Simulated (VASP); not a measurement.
Given:

```
CELL_PARAMETERS angstrom
      0.00000     2.96052     2.96052
      2.96052     0.00000     2.96052
      2.96052     2.96052     0.00000
ATOMIC_POSITIONS crystal
  Cd 0.00000 0.00000 0.00000
  S  0.25000 0.25000 0.25000
```

Computed with PBE GGA, VASP's PBE PAW potentials (set 64) (plane waves; VASP 6.6.1). Run with 480 eV cut-off, 10×10×10 Γ-centred mesh, Gaussian smearing of 0.050 eV, potentials Cd S.

Each row applies one change to this cell, which was relaxed at other settings and keeps the small stress of the first row; at a fixed cut-off the stress holds a Pulay part, so it need not integrate to ΔE exactly. Stress is in GPa, positive when the cell is compressed; gaps are those on the k-mesh, and 0.00 means metallic.

| change | ΔE (meV/atom) | σxx | σyy | σzz | largest shear component, with its sign (GPa) | gap (eV) |
|---|---|---|---|---|---|---|
| none | 0.0 | 0.42 | 0.42 | 0.42 | 0.00 | 1.05 |
| uniaxial strain of +0.5 % along z | -0.2 | 0.17 | 0.17 | 0.08 | 0.00 | 1.03 |
| uniaxial strain of -0.5 % along z | 0.5 | 0.66 | 0.66 | 0.76 | 0.00 | 1.05 |
| uniaxial strain of +1.0 % along z | -0.2 | -0.06 | -0.06 | -0.26 | 0.00 | 1.02 |
| uniaxial strain of -1.0 % along z | 1.3 | 0.92 | 0.92 | 1.10 | 0.00 | 1.05 |
| uniaxial strain of +1.5 % along z | 0.1 | -0.29 | -0.29 | -0.59 | 0.00 | 1.00 |
| uniaxial strain of -1.5 % along z | 2.4 | 1.19 | 1.19 | 1.45 | 0.00 | 1.05 |
| uniaxial strain of +2.0 % along z | 0.6 | -0.50 | -0.50 | -0.92 | 0.00 | 0.98 |
| uniaxial strain of -2.0 % along z | 3.8 | 1.46 | 1.46 | 1.80 | 0.00 | 1.06 |
| uniaxial strain of +2.5 % along z | 1.5 | -0.71 | -0.71 | -1.24 | 0.00 | 0.97 |
| uniaxial strain of -2.5 % along z | 5.4 | 1.74 | 1.74 | 2.16 | 0.00 | 1.06 |
| uniaxial strain of +3.0 % along z | 2.6 | -0.92 | -0.92 | -1.57 | 0.00 | 0.95 |
| uniaxial strain of -3.0 % along z | 7.4 | 2.03 | 2.03 | 2.52 | 0.00 | 1.06 |

Failed runs are left out, and for metals the shear rows, which the mesh's noise covers.

The compound is CdS in the zinc blende structure, a metastable form; wurtzite is the usual one.
